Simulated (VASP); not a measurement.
```
MnAs
1.0
    1.86000    -3.22161     0.00000
    1.86000     3.22161     0.00000
    0.00000     0.00000     5.70000
Mn As
2 2
Direct
  0.00000   0.00000   0.50000
  0.00000   0.00000   0.00000
  0.33333   0.66667   0.25000
  0.66667   0.33333   0.75000
```
Starting moments (μB, in the order of the record's atoms Mn Mn As As): 3.6 3.6 0.0 0.0.

The base run (VASP): PBE GGA, plane waves, VASP's PBE PAW potentials (set 64). Numerical set-up: 400 eV cut-off, 9×9×5 Γ-centred mesh, first-order Methfessel-Paxton smearing of 0.10 eV, potentials Mn_pv As.

One setting is varied; ΔE counts from the base run. The base run took about 40 core-seconds. Costs are core time on shared hosts, one run each; read them as rough ratios.

Pressures at a finite cut-off, here 400 eV, hold a Pulay part, which wasn't tested here.

```csv
setting,cost over the base run,electronic steps,bands,ΔE (meV/atom),pressure (GPa)
"ISPIN = 1, the spin start removed",___,___,22,415.4,-20.35
MAGMOM = 0 0 0 0,within a factor of 2,15,22,415.4,-20.36
MAGMOM = 3.6 -3.6 0.0 0.0,within a factor of 2,15,22,35.1,-6.31
NUPDOWN = 7,within a factor of 2,15,26,17.1,-0.70
NUPDOWN = 2,within a factor of 2,15,26,311.4,-18.40
MAGMOM = 5.6 5.6 0.0 0.0,within a factor of 2,15,28,0.0,-4.59
NUPDOWN = 5,within a factor of 2,16,26,52.4,-10.76
MAGMOM = 0.72 0.72 0.0 0.0,within a factor of 2,19,23,0.0,-4.56
base run,reference,15,26,0.0,-4.58
NUPDOWN = 0,within a factor of 2,23,26,415.4,-20.35
NUPDOWN = 1,about 2 times,39,26,385.5,-19.42
```

### Question
Complete the blanks.

### Answer

- ISPIN = 1, the spin start removed, cost over the base run: about 1/3
- ISPIN = 1, the spin start removed, electronic steps: 13

Left out are runs that failed, have no time on record or changed the cell.

The compound is MnAs in the NiAs type structure. The cell was not relaxed at this level.
